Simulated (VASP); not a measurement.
Calculation: PBE GGA, VASP's PBE PAW potentials (set 64) (plane waves; VASP).

VASP input:

INCAR:
```
SYSTEM  =  Cu
PREC  =  Accurate; ENCUT  =  520; LREAL  =  .FALSE.
LASPH  =  .TRUE.
EDIFF  =  1E-6; NELM  =  100; ALGO  =  Normal
LMAXMIX  =  4
ISMEAR  =  1; SIGMA  =  0.1
GGA  =  PE
ISIF  =  2
LWAVE  =  .FALSE.; LCHARG  =  .FALSE.
```

### POSCAR
```
Cu
1
    0.0000000000     1.7777620000     1.7797720000
    1.7966010000     0.0000000000     1.7797720000
    1.7966010000     1.7777620000     0.0000000000
Cu
1
Direct
  0.0000000000   0.0000000000   0.0000000000
```

**KPOINTS**
```
kpoints
0
gamma
 16 16 16
0 0 0
```

POTCAR, in this order: Cu (PBE.64 set). Program: vasp_std.

Q: Estimate the energy per atom (σ→0), pressure, band gap (on the k-mesh).

A: 
| Property | Result |
|---|---|
| energy per atom (σ→0) | -3.711 eV/atom |
| band gap (on the k-mesh) | none (metal, semimetal or under 0.01 eV) |
| pressure | 8.68 GPa |

File OSZICAR:
```
...
DAV:   6    -0.406333093008E+01    0.56407E+00   -0.16284E+01 11774   0.953E+01    0.369E+00
DAV:   7    -0.372498462845E+01    0.33835E+00   -0.24666E+00 11883   0.368E+01    0.615E-01
DAV:   8    -0.371274254882E+01    0.12242E-01   -0.47292E-03 11950   0.111E+00    0.287E-01
DAV:   9    -0.371129116179E+01    0.14514E-02   -0.10074E-02 12529   0.218E+00    0.327E-02
DAV:  10    -0.371129126992E+01   -0.10814E-06   -0.48288E-05 16563   0.144E-01    0.891E-03
DAV:  11    -0.371128977537E+01    0.14946E-05   -0.13105E-06  7730   0.257E-02    0.366E-04
DAV:  12    -0.371128981899E+01   -0.43622E-07   -0.59798E-08  6156   0.349E-03
   1 F= -.37112898E+01 E0= -.37112555E+01  d E =-.102960E-03
```

The compound is Cu in the fcc structure. The cell was not relaxed at this level, and its lattice is slightly strained, face-centred orthorhombic instead of cubic. The run is one of a series of settings (ENCUT = 520 against the base run), some of them coarse on purpose.
